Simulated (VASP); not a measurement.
Level of theory: AM05 GGA, VASP's PBE PAW potentials (set 64) (plane waves; VASP).

VASP ran on this input.

**KPOINTS**
```
Automatic mesh
0
Gamma
9 9 9
0 0 0
```

POSCAR:
```
EuO
1
    0.0000000000     2.4032897704     2.4032897704
    2.4032897704     0.0000000000     2.4032897704
    2.4032897704     2.4032897704     0.0000000000
Eu O
1 1
Direct
  0.0000000000   0.0000000000   0.0000000000
  0.5000000000   0.5000000000   0.5000000000
```

INCAR:
```
! general
SYSTEM  = EuO
PREC    = Accurate
ENCUT   = 520   ! plane-wave cut-off (eV)
LREAL   = F   ! projection in real space or not
LASPH   = T   ! aspherical one-centre terms

! electronic loop
EDIFF   = 1E-7
NELM    = 100
ALGO    = Normal   ! blocked Davidson
LMAXMIX = 6

! smearing
ISMEAR  = 0   ! Gaussian
SIGMA   = 0.05   ! width (eV)

! functional
GGA     = AM

! ions
ISIF    = 2

! output
LWAVE   = F
LCHARG  = F
```

POTCAR, in this order: Eu_2 O (PBE.64 set). Program: vasp_std.

Output

### OSZICAR
```
       N       E                     dE             d eps       ncg     rms          rms(c)
DAV:   1     0.980954795702E+02    0.98095E+02   -0.63885E+03   794   0.124E+03
DAV:   2    -0.755471725031E+01   -0.10565E+03   -0.99418E+02  1183   0.339E+02
DAV:   3    -0.150782651306E+02   -0.75235E+01   -0.74308E+01  1179   0.991E+01
DAV:   4    -0.151875172061E+02   -0.10925E+00   -0.10898E+00  1177   0.101E+01
DAV:   5    -0.151889617700E+02   -0.14446E-02   -0.14443E-02  1158   0.793E-01    0.211E+01
DAV:   6    -0.135527393801E+02    0.16362E+01   -0.10729E+01  1224   0.297E+01    0.203E+01
DAV:   7    -0.134915111261E+02    0.61228E-01   -0.40228E-01  1175   0.634E+00    0.120E+01
DAV:   8    -0.135043707300E+02   -0.12860E-01   -0.74593E-02  1217   0.361E+00    0.332E-01
DAV:   9    -0.135042994252E+02    0.71305E-04   -0.29015E-03  1223   0.515E-01    0.145E-01
DAV:  10    -0.135046304533E+02   -0.33103E-03   -0.69002E-04   959   0.298E-01    0.454E-02
DAV:  11    -0.135046357222E+02   -0.52690E-05   -0.51078E-05  1248   0.906E-02    0.208E-02
DAV:  12    -0.135046379163E+02   -0.21940E-05   -0.22116E-05   858   0.466E-02    0.249E-03
DAV:  13    -0.135046381026E+02   -0.18636E-06   -0.13236E-06  1080   0.134E-02    0.165E-03
DAV:  14    -0.135046381493E+02   -0.46684E-07   -0.58833E-08   508   0.267E-03
   1 F= -.13504638E+02 E0= -.13504638E+02  d E =-.115154E-10
```

OUTCAR:
```
------------------------ aborting loop because EDIFF is reached ----------------------------------------
  FORCE on cell =-STRESS in cart. coord.  units (eV):
  Direction    XX          YY          ZZ          XY          YZ          ZX
  --------------------------------------------------------------------------------------
  Total        1.5155518      1.5155518      1.5155518      0.0000000     -0.0000000      0.0000000
  in kB       87.4647294     87.4647294     87.4647294      0.0000000     -0.0000000      0.0000000
  external PRESSURE =      87.4647294 kB  Pullay stress =       0.0000000 kB
  volume of cell :       27.76
      direct lattice vectors                 reciprocal lattice vectors
     0.000000000  2.403289770  2.403289770    -0.208048154  0.208048154  0.208048154
     2.403289770  0.000000000  2.403289770     0.208048154 -0.208048154  0.208048154
     2.403289770  2.403289770  0.000000000     0.208048154  0.208048154 -0.208048154
  FREE ENERGIE OF THE ION-ELECTRON SYSTEM (eV)
  ---------------------------------------------------
  free  energy   TOTEN  =       -13.5046381493 eV

  energy  without entropy=      -13.5046381493  energy(sigma->0) =      -13.50463815
```
(Selected blocks of OUTCAR.)

The 4f electrons are frozen in the core of the lanthanide potential, so 4f levels, which can set the real gap, and their magnetism are missing.

The compound is EuO in the rock salt structure. This cell is one point of a volume scan, at 0.94 of the reference volume.
